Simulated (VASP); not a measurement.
# MgGeAs2 (R3m) in VASP: settings compared, part 2 of 2

VASP 6.6.1.

## 3. Single point, r2SCAN (epitaxial xy strain +0.6%)

File POSCAR:

```
MgGeAs2
1.0
    2.0799002323      1.2008309590      6.7822723275
   -2.0799002323      1.2008309590      6.7822723275
    0.0000000000     -2.4016619180      6.7822723275
Mg Ge As
1 1 2
Direct
    1.0074187680      0.0074187680      0.0074187680
    0.4917548731      0.4917548731      0.4917548731
    0.3767358995      0.3767358995      0.3767358995
    0.8740904594      0.8740904594      0.8740904594
```

File INCAR.step1:

```
ALGO = Normal
EDIFF = 1E-4
ENCUT = 520
GGA = PE
ISMEAR = -1
LASPH = T
LCHARG = F
LREAL = F
LWAVE = T
NBANDS = 21
NELM = 100
PREC = Accurate
SIGMA = 0.02
```

File INCAR.step2:

```
ALGO = Normal
EDIFF = 1E-6
ENCUT = 520
ISIF = 2
ISMEAR = -1
ISTART = 1
LASPH = T
LCHARG = T
LELF = T
LMIXTAU = T
LREAL = F
LVHAR = T
LWAVE = F
METAGGA = R2SCAN
NBANDS = 21
NELM = 100
PREC = Accurate
SIGMA = 0.02
```

File KPOINTS:

```
k-points
0
Gamma
  8 8 8
```

Potentials or basis: VASP PAW PBE potentials, release 64 (Mg, Ge_d, As).

Run with:

```sh
> cat potpaw_PBE.64/Mg/POTCAR potpaw_PBE.64/Ge_d/POTCAR potpaw_PBE.64/As/POTCAR > POTCAR
> cp INCAR.step1 INCAR
> mpirun -np 1 vasp_std > vasp.out
> cp INCAR.step2 INCAR
> mpirun -np 1 vasp_std > vasp.out
```

OUTCAR:

```text
EDIFF = 1E-6
   ENCUT = 520
   ISIF = 2
   ISMEAR = -1
   ISTART = 1
   LASPH = T
   LREAL = F
   METAGGA = R2SCAN
   NELM = 100
   PREC = Accurate

 ion  position               nearest neighbor table
   1  0.007  0.007  0.007-   3 2.51   3 2.51   3 2.51   4 2.71
   2  0.492  0.492  0.492-   3 2.34   4 2.60   4 2.60   4 2.60
   3  0.377  0.377  0.377-   2 2.34   1 2.51   1 2.51   1 2.51
   4  0.874  0.874  0.874-   2 2.60   2 2.60   2 2.60   1 2.71

  LATTYP: Found a trigonal (rhomboedric) cell.
 ALAT       =     7.1949425219
 COS(alpha) =     0.8328677173

  Lattice vectors:

 A1 = (   2.0799002323,   1.2008309590,   6.7822723275)
 A2 = (  -2.0799002323,   1.2008309590,   6.7822723275)
 A3 = (   0.0000000000,  -2.4016619180,   6.7822723275)

Analysis of symmetry for initial positions (statically):
=====================================================================
 Subroutine PRICEL returns:
 Original cell was already a primitive cell.

 Routine SETGRP: Setting up the symmetry group for a
 trigonal (rhombohedral) supercell.

 Subroutine GETGRP returns: Found  6 space group operations
 (whereof  6 operations were pure point group operations)
 out of a pool of 12 trial point group operations.

The static configuration has the point symmetry C_3v.

Analysis of symmetry for dynamics (positions and initial velocities):
=====================================================================
 Subroutine PRICEL returns:
 Original cell was already a primitive cell.

 Routine SETGRP: Setting up the symmetry group for a
 trigonal (rhombohedral) supercell.

 Subroutine GETGRP returns: Found  6 space group operations
 (whereof  6 operations were pure point group operations)
 out of a pool of 12 trial point group operations.

The dynamic configuration has the point symmetry C_3v.

 Subroutine INISYM returns: Found  6 space group operations
[... 113 lines left out ...]
   NUPDOWN=      -1.0000    fix difference up-down
   EMIN   =  10.00;   EMAX   =-10.00  energy-range for DOS
   EFERMI =   0.00;   METHOD = LEGACY
   ISMEAR =    -1;   SIGMA  =   0.02  broadening in eV -4-tet -1-fermi 0-gaus
   EFERMI_NEDOS =   21; number of points for ismear=-14 and -15
   IALGO  =     38    algorithm
   IMIX   =      4    mixing-type and parameters
     AMIX     =   0.40;   BMIX     =  1.00
     AMIX_MAG =   1.60;   BMIX_MAG =  1.00
  volume/ion in A,a.u.               =      25.41       171.47
  Fermi-wavevector in a.u.,A,eV,Ry     =   1.039240  1.963878 14.694548  1.080019
  Thomas-Fermi vector in A             =   2.173761
   LORBIT       =      0    0 simple, 1 ext, 2 COOP (PROOUT), +10 PAW based schemes
   METAGGA = R2SCAN    functional components
   LHFCALC =     F    Hartree Fock is set to
   AEXX    =    0.0000 exact exchange contribution
   IVDW    =     0    specifies the selected vdW correction
   LEPSILON=     F    determine dielectric tensor
   LRPA    =     F    only Hartree local field effects (RPA)
 non-spin polarized calculation
  energy-cutoff  :      520.00
  volume of cell :      101.64
 maximum number of plane-waves:      2770
 NGX is ok and might be reduce to    54
   NGX = 27   NGY = 27   NGZ = 27

 number of electron      26.0000004 magnetization

 Free energy of the ion-electron system (eV)
  ---------------------------------------------------
  ext. energy  EPLUGINS =         0.00000000
  ---------------------------------------------------
  free energy    TOTEN  =       -48.37920281 eV

  energy without entropy =      -48.37816192  energy(sigma->0) =      -48.37868236

 E-fermi :   2.7305     XC(G=0):  -9.2549

 val. band max:        2.7160363373   @ k =   0.2500   0.2500   0.1250
 cond. band min:       2.7516240957   @ k =   0.5000   0.5000   0.0000
 fundamental gap:      0.0355877584
 Fermi energy:         2.7305449047

 k-point     1 :       0.0000    0.0000    0.0000
  band No.  band energies     occupation
      1     -23.1706      2.00000
      2     -23.1706      2.00000
      3     -23.1435      2.00000
      4     -23.1228      2.00000
      5     -23.1228      2.00000
      6     -10.4984      2.00000
[... 565 lines left out ...]
     20       9.8041      0.00000
     21      10.4691      0.00000

 [... further k-points ...]
[... 5 lines left out ...]
  --------------------------------------------------------------------------------------
  -------------------------------------------------------------------------------------
  Total       -0.4615212     -0.4615212     -0.0090638     -0.0000000      0.0000000      0.0000000
  in kB       -7.2753083     -7.2753083     -0.1428796     -0.0000000      0.0000000      0.0000000
  external PRESSURE =      -4.8978321 kB  Pullay stress =       0.0000000 kB

 VOLUME and BASIS-vectors are now :
 -----------------------------------------------------------------------------
  energy-cutoff  :      520.00
  volume of cell :      101.64
      direct lattice vectors                 reciprocal lattice vectors
     2.079900232  1.200830959  6.782272328     0.240396146  0.138792780  0.049147737
    -2.079900232  1.200830959  6.782272328    -0.240396146  0.138792780  0.049147737
     0.000000000 -2.401661918  6.782272328     0.000000000 -0.277585559  0.049147737

 POSITION                                       TOTAL-FORCE (eV/Angst)
 -----------------------------------------------------------------------------------
      0.00000      0.00000      0.15095         0.000000      0.000000      0.015590
      0.00000      0.00000     10.00565         0.000000      0.000000     -0.082935
      0.00000      0.00000      7.66538         0.000000      0.000000     -0.022706
      0.00000      0.00000     17.78496         0.000000     -0.000000      0.090051
 -----------------------------------------------------------------------------------
    total drift:                               -0.000000     -0.000000      0.005355

  FREE ENERGIE OF THE ION-ELECTRON SYSTEM (eV)
  ---------------------------------------------------
  free  energy   TOTEN  =       -48.3792028117 eV

  energy  without entropy=      -48.3781619153  energy(sigma->0) =      -48.37868236
```

OUTCAR.step1:

```text
EDIFF = 1E-4
   ENCUT = 520
   GGA = PE
   ISMEAR = -1
   LASPH = T
[... 804 lines left out ...]
      0.00000      0.00000      0.15095         0.000000      0.000000     -0.061266
      0.00000      0.00000     10.00565         0.000000      0.000000      0.162643
      0.00000      0.00000      7.66538         0.000000      0.000000     -0.282156
      0.00000      0.00000     17.78496         0.000000     -0.000000      0.180779
 -----------------------------------------------------------------------------------
    total drift:                               -0.000000      0.000000     -0.003592

  FREE ENERGIE OF THE ION-ELECTRON SYSTEM (eV)
  ---------------------------------------------------
  free  energy   TOTEN  =       -16.0125266605 eV

  energy  without entropy=      -16.0107380165  energy(sigma->0) =      -16.01163234
```

Run time: 17 min. Hardware: 1 thread of AMD EPYC 9R45 (Zen 5), shared host; peak memory 0.5 GiB.

What came out:

```
Free energy            : -48.3792 eV
Pressure               : -0.5 GPa
Largest force          : 0.090 eV/Å
Band gap on the k mesh : zero (bands 13 and 14 overlap by 0.20 eV)
```

Forces in eV/Å, atoms in the order of the input:
```
Mg   0.000  0.000  0.016
Ge   0.000  0.000 -0.083
As   0.000  0.000 -0.023
As   0.000  0.000  0.090
```

Stress tensor (GPa, compression positive):
```
-0.73  0.00  0.00
 0.00 -0.73  0.00
 0.00  0.00 -0.01
```

Caveat: the cell differs from its parent crystal (epitaxial xy strain +0.6%); the PAW data sets were made with another functional, which shifts forces and pressure a little.
